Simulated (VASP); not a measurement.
All values below come from LDA (Ceperley-Alder, Perdew-Zunger), VASP's LDA PAW potentials (set 64) (plane waves; VASP 6.6.1).

Input for VASP

File KPOINTS:
```
Automatic mesh
0
Gamma
6 6 6
0 0 0
```

### POSCAR
```
Li2S
1.0
  0.0000000000   2.7838676785   2.7838676785
  2.7838676785   0.0000000000   2.7838676785
  2.7838676785   2.7838676785   0.0000000000
Li S
2 1
Direct
  0.2500000000   0.2500000000   0.2500000000
  0.7500000000   0.7500000000   0.7500000000
  0.0000000000   0.0000000000   0.0000000000
```

INCAR:
```
! general
SYSTEM=Li2S
PREC  =Accurate
ENCUT =520
LREAL =.False.
LASPH =.True.

! electronic loop
EDIFF =1E-6
NELM  =100
ALGO  =Normal

! smearing
ISMEAR=0
SIGMA =0.05

! ions
IBRION=2
NSW   =60
ISIF  =3
EDIFFG=-0.02

! output
LWAVE =.False.
LCHARG=.False.
```

POTCAR, in this order: Li_sv S (LDA.64 set). Program: vasp_std.

Output

**OUTCAR**
```
 ion  position               nearest neighbor table
   1  0.250  0.250  0.250-   3 2.41   3 2.41   3 2.41   3 2.41
   2  0.750  0.750  0.750-   3 2.41   3 2.41   3 2.41   3 2.41
   3  0.000  0.000  0.000-   2 2.41   2 2.41   2 2.41   1 2.41   2 2.41   1 2.41   1 2.41   1 2.41
  LATTYP: Found a face centered cubic cell.
 ALAT       =     5.5677353570
 Subroutine PRICEL returns:
 Original cell was already a primitive cell.
 Subroutine GETGRP returns: Found 48 space group operations
The static configuration has the point symmetry O_h .
The dynamic configuration has the point symmetry O_h .
 Subroutine INISYM returns: Found 48 space group operations
 Subroutine IBZKPT returns following result:
 Found     16 irreducible k-points:

 Following reciprocal coordinates:
            Coordinates               Weight
  0.000000  0.000000  0.000000      1.000000
  0.166667  0.000000  0.000000      8.000000
  0.333333  0.000000  0.000000      8.000000
  0.500000  0.000000  0.000000      4.000000
  0.166667  0.166667  0.000000      6.000000
  0.333333  0.166667  0.000000     24.000000
  0.500000  0.166667  0.000000     24.000000
 -0.333333  0.166667  0.000000     24.000000
 -0.166667  0.166667  0.000000     12.000000
  0.333333  0.333333  0.000000      6.000000
  0.500000  0.333333  0.000000     24.000000
 -0.333333  0.333333  0.000000     12.000000
  0.500000  0.500000  0.000000      3.000000
  0.500000  0.333333  0.166667     24.000000
 -0.333333  0.333333  0.166667     24.000000
 -0.333333  0.500000  0.166667     12.000000
   k-points           NKPTS =     16   k-points in BZ     NKDIM =     16   number of bands    NBANDS=     10
   number of dos      NEDOS =    301   number of ions     NIONS =      3
   total plane-waves  NPLWV =  27000
   dimension x,y,z NGX =    30 NGY =   30 NGZ =   30
   dimension x,y,z NGXF=    60 NGYF=   60 NGZF=   60
   ions per type =               2   1
   PREC   = accura    normal or accurate (medium, high low for compatibility)
   ISTART =      0    job   : 0-new  1-cont  2-samecut
   ICHARG =      2    charge: 1-file 2-atom 10-const
   ISPIN  =      1    spin polarized calculation?
   LNONCOLLINEAR =      F non collinear calculations
   LSORBIT =      F    spin-orbit coupling
   INIWAV =      1    electr: 0-lowe 1-rand  2-diag
   ENCUT  =  520.0 eV  38.22 Ry    6.18 a.u.   7.32  7.32  7.32*2*pi/ulx,y,z
   NELM   =    100;   NELMIN=  2; NELMDL= -5     # of ELM steps
   EDIFF  = 0.1E-05   stopping-criterion for ELM
   LREAL  =      F    real-space projection
   NLSPLINE    = F    spline interpolate recip. space projectors
   LMAXMIX     =    2 max onsite mixed and CHGCAR
   VOSKOWN=      0    Vosko Wilk Nusair interpolation
   EDIFFG = -.2E-01   stopping-criterion for IOM
   NSW    =     60    number of steps for IOM
   NBLOCK =      1;   KBLOCK =     60    inner block; outer block
   IBRION =      2    ionic relax: 0-MD 1-quasi-New 2-CG
   NFREE  =      1    steps in history (QN), initial steepest desc. (CG)
   ISIF   =      3    stress and relaxation
   ISYM   =      2    0-nonsym 1-usesym 2-fastsym
   TEIN   =    0.0    initial temperature
   TEBEG  =    0.0;   TEEND  =   0.0 temperature during run
   SMASS  =  -3.00    Nose mass-parameter (am)
   PSTRESS=    0.0 pullay stress
   NELECT =      12.0000    total number of electrons
   EFERMI =   0.00;   METHOD = LEGACY
   ISMEAR =     0;   SIGMA  =   0.05  broadening in eV -4-tet -1-fermi 0-gaus
   IALGO  =     38    algorithm
   LDIAG  =      T    sub-space diagonalisation (order eigenvalues)
   IMIX   =      4    mixing-type and parameters
     AMIX     =   0.40;   BMIX     =  1.00
     AMIX_MAG =   1.60;   BMIX_MAG =  1.00
     AMIN     =   0.10
   GGA     = CA    functional components
   VOSKOWN =     0    Vosko Wilk Nusair interpolation
...
```

### OSZICAR
```
       N       E                     dE             d eps       ncg     rms          rms(c)
DAV:   1     0.403722451790E+02    0.40372E+02   -0.57428E+03   320   0.118E+03
DAV:   2    -0.829229178472E+01   -0.48665E+02   -0.46463E+02   440   0.209E+02
DAV:   3    -0.130249493696E+02   -0.47327E+01   -0.47170E+01   514   0.571E+01
DAV:   4    -0.133490547651E+02   -0.32411E+00   -0.32376E+00   546   0.131E+01
DAV:   5    -0.133512320977E+02   -0.21773E-02   -0.21772E-02   454   0.128E+00    0.404E+00
DAV:   6    -0.130491359836E+02    0.30210E+00   -0.63247E-01   344   0.352E+00    0.301E+00
DAV:   7    -0.130160106353E+02    0.33125E-01   -0.17682E-01   468   0.196E+00    0.172E+00
DAV:   8    -0.130148118178E+02    0.11988E-02   -0.22021E-02   402   0.109E+00    0.563E-01
DAV:   9    -0.130142490789E+02    0.56274E-03   -0.20535E-03   426   0.246E-01    0.215E-01
DAV:  10    -0.130143341296E+02   -0.85051E-04   -0.18542E-04   390   0.981E-02    0.632E-02
DAV:  11    -0.130143348872E+02   -0.75758E-06   -0.95545E-06   464   0.288E-02
   1 F= -.13014335E+02 E0= -.13014335E+02  d E =-.130143E+02
```

OUTCAR:
```
------------------------ aborting loop because EDIFF is reached ----------------------------------------
  FORCE on cell =-STRESS in cart. coord.  units (eV):
  Direction    XX          YY          ZZ          XY          YZ          ZX
  --------------------------------------------------------------------------------------
  Total       -0.0237454     -0.0237454     -0.0237454      0.0000000     -0.0000000      0.0000000
  in kB       -0.8816856     -0.8816856     -0.8816856      0.0000000     -0.0000000      0.0000000
  external PRESSURE =      -0.8816856 kB  Pullay stress =       0.0000000 kB
  volume of cell :       43.15
      direct lattice vectors                 reciprocal lattice vectors
     0.000000000  2.783867679  2.783867679    -0.179606238  0.179606238  0.179606238
     2.783867679  0.000000000  2.783867679     0.179606238 -0.179606238  0.179606238
     2.783867679  2.783867679  0.000000000     0.179606238  0.179606238 -0.179606238
 POSITION                                       TOTAL-FORCE (eV/Angst)
 -----------------------------------------------------------------------------------
      1.39193      1.39193      1.39193         0.000000      0.000000      0.000000
      4.17580      4.17580      4.17580        -0.000000     -0.000000     -0.000000
      0.00000      0.00000      0.00000        -0.000000     -0.000000     -0.000000
 -----------------------------------------------------------------------------------
    total drift:                                0.000000     -0.000000      0.000000
  FREE ENERGIE OF THE ION-ELECTRON SYSTEM (eV)
  ---------------------------------------------------
  free  energy   TOTEN  =       -13.0143348872 eV

  energy  without entropy=      -13.0143348872  energy(sigma->0) =      -13.01433489

 reached required accuracy - stopping structural energy minimisation
```
(Selected blocks of OUTCAR.)

The compound is Li2S in the antifluorite structure. It was relaxed first, which changed the volume by -8 %. The start is the result of an earlier pass.
